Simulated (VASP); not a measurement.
Consider the following.

```xyz
1
Lattice="-1.5846 1.5846 1.5846 1.5846 -1.5846 1.5846 1.5846 1.5846 -1.5846" Properties=species:S:1:pos:R:3 pbc="T T T"
K      1.5846     1.5846     1.5846
```

Level of theory: PBEsol GGA, VASP's PBE PAW potentials (set 64) (plane waves; VASP). Run with 500 eV cut-off, 16×16×16 Γ-centred mesh, first-order Methfessel-Paxton smearing of 0.10 eV, potentials K_sv.

Q: The ions, cell shape and volume at an external pressure of 45.0 GPa are relaxed. Give the cell that the relaxation ends in.

A: 
```xyz
1
Lattice="-1.5882 1.5882 1.5882 1.5882 -1.5882 1.5882 1.5882 1.5882 -1.5882" Properties=species:S:1:pos:R:3 pbc="T T T"
K      0.0000     0.0000     0.0000
```
Space group Im-3m (229), at a tolerance of 0.03 Å.

Q: How do energy and volume change from the first to the last step?

A: The energy (σ→0) changes by -31.0 meV/atom and the volume by +0.7 %, in 3 ionic steps.

| step | E(σ→0) (eV) | max force (eV/Å) | pressure (GPa) | volume (Å³) |
|---|---|---|---|---|
| 1 | 2.2972 | 0.000 | 45.75 | 15.91 |
| 2 | 2.2485 | 0.000 | 44.54 | 16.09 |
| 3 | 2.2662 | 0.000 | 45.00 | 16.02 |

The crystal is K held in the bcc structure, which is hypothetical at this pressure: on compression, real potassium turns from bcc to fcc and then to more complex structures. This run relaxes it under an external pressure of 45 GPa. Symmetry was kept, so distortions that lower it aren't found.
